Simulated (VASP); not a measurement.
# Sn2TeS (P4/mmm) in VASP: relaxation of cell and atoms with r2SCAN

Aim: the relaxation of cell and atoms of Sn2TeS with r2SCAN.

All numbers are computed with VASP 6.6.1; they aren't measurements. Logs are shortened: lines on timing, memory, paths and dates and some standing lists are left out, and cuts for length are marked.

## (1) The cell of the first run

Symmetry: P4/mmm, No. 123, tetragonal system. Conventional cell: a = 4.348 Å, b = 4.348 Å, c = 6.191 Å, α = 90.00°, β = 90.00°, γ = 90.00°. Within 4.0 Å of S (site symmetry 4/mmm) lie 6 Sn at 3.07 to 3.10 Å. Within 4.0 Å of Sn (site symmetry 4/mmm) lie 4 Te at 3.07 Å and 2 S at 3.10 Å. Sn (site symmetry 4/mmm) has 4 S at 3.07 Å and 2 Te at 3.10 Å within 4.0 Å. Te (site symmetry 4/mmm) has 6 Sn at 3.07 to 3.10 Å within 4.0 Å.

## (2) Relaxation of cell and atoms, r2SCAN

Input file POSCAR:

```
Sn2TeS
1.0
    4.3481622370      0.0000000000      0.0000000000
    0.0000000000      4.3481622370      0.0000000000
    0.0000000000      0.0000000000      6.1905149648
S Sn Te
1 2 1
Direct
    0.0000000000      0.0000000000      0.0000000000
    0.0000000000      0.0000000000      0.5000000000
    0.5000000000      0.5000000000      0.0000000000
    0.5000000000      0.5000000000      0.5000000000
```

Input file INCAR.step1:

```
PREC = Accurate ; ENCUT = 600
ISMEAR = -1 ; SIGMA = 0.02
LREAL = False ; LASPH = True
NELM = 80 ; GGA = PE
ALGO = Normal ; EDIFF = 1E-4
LWAVE = True ; LCHARG = False
```

Input file INCAR.step2:

```
PREC = Accurate ; ENCUT = 600
EDIFF = 1E-6 ; ISMEAR = -1
SIGMA = 0.02 ; LREAL = False
LASPH = True ; NELM = 80
ALGO = Normal ; ISIF = 3
LWAVE = False ; LCHARG = False
METAGGA = R2SCAN ; LMIXTAU = True
IBRION = 2 ; NSW = 80
EDIFFG = -0.005 ; ISTART = 1
```

Input file KPOINTS:

```
Automatic mesh
0
Gamma
  6 6 4
```

Potentials or basis: VASP PAW PBE potentials, release 64 (S, Sn_d, Te).

Started as:

```
> cat potpaw_PBE.64/S/POTCAR potpaw_PBE.64/Sn_d/POTCAR potpaw_PBE.64/Te/POTCAR > POTCAR
> cp INCAR.step1 INCAR
> mpirun -np 1 vasp_std > vasp.out
> cp INCAR.step2 INCAR
> mpirun -np 1 vasp_std > vasp.out
```

OUTCAR:

```text
PREC = Accurate
   ENCUT = 600
   EDIFF = 1E-6
   ISMEAR = -1
   LREAL = False
   LASPH = True
   NELM = 80
   ISIF = 3
   METAGGA = R2SCAN
   IBRION = 2
   NSW = 80
   EDIFFG = -0.005
   ISTART = 1

 ion  position               nearest neighbor table
   1  0.000  0.000  0.000-   3 3.07   3 3.07   3 3.07   3 3.07   2 3.10   2 3.10
   2  0.000  0.000  0.500-   4 3.07   4 3.07   4 3.07   4 3.07   1 3.10   1 3.10
   3  0.500  0.500  0.000-   1 3.07   1 3.07   1 3.07   1 3.07   4 3.10   4 3.10
   4  0.500  0.500  0.500-   2 3.07   2 3.07   2 3.07   2 3.07   3 3.10   3 3.10

  LATTYP: Found a simple tetragonal cell.
 ALAT       =     4.3481622370
 C/A-ratio  =     1.4237083686

  Lattice vectors:

 A1 = (   4.3481622370,   0.0000000000,   0.0000000000)
 A2 = (   0.0000000000,   4.3481622370,   0.0000000000)
 A3 = (   0.0000000000,   0.0000000000,   6.1905149648)

Analysis of symmetry for initial positions (statically):
=====================================================================
 Subroutine PRICEL returns:
 Original cell was already a primitive cell.

 Routine SETGRP: Setting up the symmetry group for a
 simple tetragonal supercell.

 Subroutine GETGRP returns: Found 16 space group operations
 (whereof 16 operations were pure point group operations)
 out of a pool of 16 trial point group operations.

The static configuration has the point symmetry D_4h.

Analysis of symmetry for dynamics (positions and initial velocities):
=====================================================================
 Subroutine PRICEL returns:
 Original cell was already a primitive cell.

 Routine SETGRP: Setting up the symmetry group for a
 simple tetragonal supercell.

 Subroutine GETGRP returns: Found 16 space group operations
 (whereof 16 operations were pure point group operations)
 out of a pool of 16 trial point group operations.

The dynamic configuration has the point symmetry D_4h.

 Subroutine INISYM returns: Found 16 space group operations
 (whereof 16 operations are pure point group operations),
 and found     1 'primitive' translations

----------------------------------------------------------------------------------------

                                     Primitive cell

  volume of cell :     117.0411

  direct lattice vectors                    reciprocal lattice vectors
     4.348162237  0.000000000  0.000000000     0.229982219  0.000000000  0.000000000
     0.000000000  4.348162237  0.000000000     0.000000000  0.229982219  0.000000000
     0.000000000  0.000000000  6.190514965     0.000000000  0.000000000  0.161537450

  length of vectors
     4.348162237  4.348162237  6.190514965     0.229982219  0.229982219  0.161537450

  position of ions in fractional coordinates (direct lattice)
     0.000000000  0.000000000  0.000000000
     0.000000000  0.000000000  0.500000000
     0.500000000  0.500000000  0.000000000
     0.500000000  0.500000000  0.500000000
[... 69 lines left out ...]
 SYSTEM =  unknown system
   PREC   = accura    normal or accurate (medium, high low for compatibility)
   ISTART =      1    job   : 0-new  1-cont  2-samecut
   ICHARG =      0    charge: 1-file 2-atom 10-const
   ISPIN  =      1    spin polarized calculation?
   LNONCOLLINEAR =      F non collinear calculations
   LSORBIT =      F    spin-orbit coupling
   LASPH  =      T    aspherical Exc in radial PAW
   ENCUT  =  600.0 eV  44.10 Ry    6.64 a.u.   8.68  8.68 12.36*2*pi/ulx,y,z
   NELM   =     80;   NELMIN=  2; NELMDL=  0     # of ELM steps
   EDIFF  = 0.1E-05   stopping-criterion for ELM
   LREAL  =      F    real-space projection
   EDIFFG = -.5E-02   stopping-criterion for IOM
   NSW    =     80    number of steps for IOM
   IBRION =      2    ionic relax: 0-MD 1-quasi-New 2-CG
   NFREE  =      1    steps in history (QN), initial steepest desc. (CG)
   ISIF   =      3    stress and relaxation
   ISYM   =      2    0-nonsym 1-usesym 2-fastsym
   POTIM  = 0.5000    time-step for ionic-motion
   TEBEG  =    0.0;   TEEND  =   0.0 temperature during run
   PSTRESS=    0.0 pullay stress
   NELECT =      40.0000    total number of electrons
   NUPDOWN=      -1.0000    fix difference up-down
   EMIN   =  10.00;   EMAX   =-10.00  energy-range for DOS
   EFERMI =   0.00;   METHOD = LEGACY
   ISMEAR =    -1;   SIGMA  =   0.02  broadening in eV -4-tet -1-fermi 0-gaus
   EFERMI_NEDOS =   21; number of points for ismear=-14 and -15
   IALGO  =     38    algorithm
   IMIX   =      4    mixing-type and parameters
     AMIX     =   0.40;   BMIX     =  1.00
     AMIX_MAG =   1.60;   BMIX_MAG =  1.00
  volume/ion in A,a.u.               =      29.26       197.46
  Fermi-wavevector in a.u.,A,eV,Ry     =   1.144587  2.162955 17.824707  1.310079
  Thomas-Fermi vector in A             =   2.281278
   LORBIT       =      0    0 simple, 1 ext, 2 COOP (PROOUT), +10 PAW based schemes
   METAGGA = R2SCAN    functional components
   LHFCALC =     F    Hartree Fock is set to
   AEXX    =    0.0000 exact exchange contribution
   IVDW    =     0    specifies the selected vdW correction
   LEPSILON=     F    determine dielectric tensor
   LRPA    =     F    only Hartree local field effects (RPA)
 conjugate gradient relaxation of ions
 non-spin polarized calculation
  energy-cutoff  :      600.00
  volume of cell :      117.04
 maximum number of plane-waves:      3944
 NGX is ok and might be reduce to    36
   NGX = 17   NGY = 17   NGZ = 25

--------------------------------------- Ionic step        1  -------------------------------------------

 number of electron      40.0000005 magnetization

 Free energy of the ion-electron system (eV)
  ---------------------------------------------------
  ext. energy  EPLUGINS =         0.00000000
  ---------------------------------------------------
  free energy    TOTEN  =       -83.84782351 eV

  energy without entropy =      -83.84776511  energy(sigma->0) =      -83.84779431

 E-fermi :   6.4178     XC(G=0):  -9.9859

 val. band max:        6.3226645845   @ k =   0.5000   0.0000   0.5000
 cond. band min:       6.5272969690   @ k =   0.5000   0.1667   0.5000
 fundamental gap:      0.2046323845
 Fermi energy:         6.4177841785

 k-point     1 :       0.0000    0.0000    0.0000
  band No.  band energies     occupation
      1     -16.4686      2.00000
      2     -16.4521      2.00000
      3     -16.4429      2.00000
      4     -16.4429      2.00000
      5     -16.4382      2.00000
      6     -16.4054      2.00000
[... 790 lines left out ...]
--------------------------------------- Ionic step        5  -------------------------------------------

 number of electron      40.0000008 magnetization

 Free energy of the ion-electron system (eV)
  ---------------------------------------------------
  ext. energy  EPLUGINS =         0.00000000
  ---------------------------------------------------
  free energy    TOTEN  =       -83.85375912 eV

  energy without entropy =      -83.85349211  energy(sigma->0) =      -83.85362561

 E-fermi :   6.6558     XC(G=0): -10.0740

 val. band max:        6.5996126720   @ k =   0.5000   0.0000   0.5000
 cond. band min:       6.7267661070   @ k =   0.5000   0.1667   0.5000
 fundamental gap:      0.1271534350
 Fermi energy:         6.6558118810

 k-point     1 :       0.0000    0.0000    0.0000
  band No.  band energies     occupation
      1     -16.2519      2.00000
      2     -16.2316      2.00000
      3     -16.2226      2.00000
      4     -16.2226      2.00000
      5     -16.2177      2.00000
      6     -16.1877      2.00000
[... 670 lines left out ...]
  FREE ENERGIE OF THE ION-ELECTRON SYSTEM (eV)
  ---------------------------------------------------
  free  energy   TOTEN  =       -83.8537591237 eV

  energy  without entropy=      -83.8534921055  energy(sigma->0) =      -83.85362561

 reached required accuracy - stopping structural energy minimisation
```

Wall time 29 min (1 thread of Intel Xeon 8259CL, shared host); peak memory 0.32 GiB.

What came out:

```yaml
Free_energy: -83.8538 eV
Relaxed_volume: 28.73 Å³/atom
Relaxed_cell: a = 4.323 Å, b = 4.323 Å, c = 6.151 Å, α = 90.00°, β = 90.00°, γ = 90.00°
Space_group_after_relaxing_to_0.1_Å: P4/mmm (No. 123)
Energy_gained_by_relaxing: 1.5 meV/atom
Ionic_steps: 5
Pressure_after_relaxing: 0.0 GPa
Band_gap_on_the_k_mesh: 0.13 eV (least direct gap 0.29 eV)
```

Step by step:
| step | energy change (eV) | largest force (eV/Å) | pressure (GPa) | volume (Å³) |
| --- | --- | --- | --- | --- |
| 1 | 0.0000 | 0.0000 | -0.87 | 117.04 |
| 2 | -0.0056 | 0.0000 | 0.23 | 114.38 |
| 3 | -0.0059 | 0.0000 | 0.00 | 114.90 |
| 4 | -0.0059 | 0.0000 | 0.03 | 114.86 |
| 5 | -0.0059 | 0.0000 | -0.01 | 114.94 |

Final structure:
```
S Sn Te
1.0
     4.32273    0.00000    0.00000
     0.00000    4.32273    0.00000
     0.00000    0.00000    6.15101
S Sn Te
1 2 1
Direct
  0.00000 0.00000 0.00000
  0.00000 0.00000 0.50000
  0.50000 0.50000 0.00000
  0.50000 0.50000 0.50000
```

Levels at points of the mesh, in eV from the valence-band top:
```tsv
k point	band 16	band 17	band 18	band 19	band 20	band 21	band 22	band 23	band 24
(0.00, 0.00, 0.00)	-4.17	-4.17	-2.74	-2.74	-2.68	2.62	3.47	3.74	3.74
(0.50, 0.00, 0.00)	-4.25	-2.69	-2.37	-1.39	-0.76	0.75	1.03	1.17	1.61
(0.50, 0.50, 0.00)	-6.08	-4.35	-4.15	-4.15	-3.95	2.68	2.68	4.07	4.33
(0.00, 0.00, 0.50)	-3.63	-3.42	-3.42	-2.46	-2.04	1.66	2.17	3.13	3.65
(0.50, 0.00, 0.50)	-2.52	-2.39	-2.20	-0.53	0.00	0.29	0.31	0.40	0.59
(0.50, 0.50, 0.50)	-5.64	-4.87	-4.87	-1.76	-0.81	1.01	1.15	3.53	3.53
```

Caveat: semilocal functionals underestimate gaps, and a narrow one can read as zero; the PAW data sets were made with another functional, which shifts forces and pressure a little; spin-orbit coupling is left out, which moves the levels of the heavy elements.
